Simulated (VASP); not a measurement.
A convergence study with VASP on Pd (fcc): a few settings are varied, all else stays as given below, so the limit is that of these other settings. The cell's lengths are 1 % over those of the tabulated start, so it is off equilibrium.

```yaml
crystal:
  lattice:
    - [0.00000, 1.96445, 1.96445]
    - [1.96445, 0.00000, 1.96445]
    - [1.96445, 1.96445, 0.00000]
  atoms:
    - { symbol: Pd, position: [0.00000, 0.00000, 0.00000] }
```

These are PBEsol GGA, VASP's PBE PAW potentials (set 64) (plane waves; VASP) values and carry that method's errors. The last row used: LREAL = Auto, 600 eV cut-off, 14×14×14 Γ-centred mesh, first-order Methfessel-Paxton smearing of 0.10 eV, potentials Pd.

```csv
setting,E (eV/atom),pressure (GPa),plane waves
"ENCUT = 300, LREAL = .FALSE., PREC = Normal",-5.9402,-7.78,190
"ENCUT = 400, LREAL = .FALSE., PREC = Normal",-5.9329,-8.04,290
"ENCUT = 500, LREAL = .FALSE., PREC = Normal",-5.9327,-7.63,393
"ENCUT = 600, LREAL = .FALSE., PREC = Normal",-5.9331,-7.71,531
"ENCUT = 500, LREAL = .FALSE., PREC = Accurate",-5.9327,-7.63,393
"ENCUT = 600, LREAL = .FALSE., PREC = Accurate",-5.9331,-7.71,531
"ENCUT = 300, LREAL = Auto, PREC = Normal",-5.9404,-7.70,190
"ENCUT = 400, LREAL = Auto, PREC = Normal",-5.9330,-8.24,290
"ENCUT = 500, LREAL = Auto, PREC = Normal",-5.9329,-7.67,393
"ENCUT = 600, LREAL = Auto, PREC = Normal",-5.9336,-7.87,531
"ENCUT = 300, LREAL = Auto, PREC = Accurate",-5.9403,-7.78,190
"ENCUT = 400, LREAL = Auto, PREC = Accurate",-5.9327,-8.02,290
"ENCUT = 500, LREAL = Auto, PREC = Accurate",-5.9330,-7.74,393
"ENCUT = 600, LREAL = Auto, PREC = Accurate",-5.9336,-7.67,531
```

Left out are rungs that failed or repeat a setting and relaxations that didn't move; long series are thinned to 24 rows.

The compound is Pd in the fcc structure. The cell was not relaxed at this level.
